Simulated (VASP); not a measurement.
# LuSi2Pt2: single point with PBE

LuSi2Pt2, a slab with vacuum:

```
CELL_PARAMETERS angstrom
-3.97662 0.00000 0.00000
1.90376 5.20003 0.00000
0.00000 0.00000 -14.85883
ATOMIC_POSITIONS crystal
Si 0.57333 0.12260 0.87048
Si 0.38749 0.73760 0.96933
Lu 0.81342 0.69263 0.77535
Pt 0.74640 0.50933 0.97347
Pt 0.17976 0.33437 0.83964
```

The cell was built by a generator and needn't be a form met in nature.

* Program: VASP 6.6.1
* Task: single point
* Functional: PBE
* Potentials or basis: VASP PAW PBE potentials, release 64 (Si, Lu, Pt)
* Cutoff: 520 eV
* k mesh: 4 × 3 × 1
* Occupations: methfessel-paxton, width 0.15 eV
* Spin: no spin polarisation
* Dipole correction: no
* Further INCAR settings: ALGO = Normal; EDIFF = 1e-06; NBANDS = 34

```json
{
 "Largest force": "2.106 eV/Å",
 "Band gap on the k mesh": "none (metal or under the smearing width)"
}
```

Forces on the atoms (eV/Å):
```
Si  -0.044 -0.909 -0.218
Si   1.634  0.339  0.468
Lu  -0.300  0.181 -1.343
Pt  -1.777 -0.147  1.120
Pt   0.487  0.536 -0.027
```

Levels at points of the mesh, in eV from the Fermi level:
```
           k point  band 24  band 25  band 26  band 27  band 28  band 29
(0.00, 0.00, 0.00)    -1.90    -1.64    -0.67     0.66     0.77     1.14
(0.50, 0.00, 0.00)    -2.52    -1.10    -0.66    -0.49     0.26     0.90
```

Wall time 80 s on 1 thread of Intel(R) Xeon(R) 6975P-C (Granite Rapids), with other jobs on the host, peak memory 0.39 GiB.

Caveat: the k mesh is coarse (spacing up to 0.42 Å⁻¹), so the values aren't converged. Spin-orbit coupling is left out, which matters for the levels of Lu, Pt.
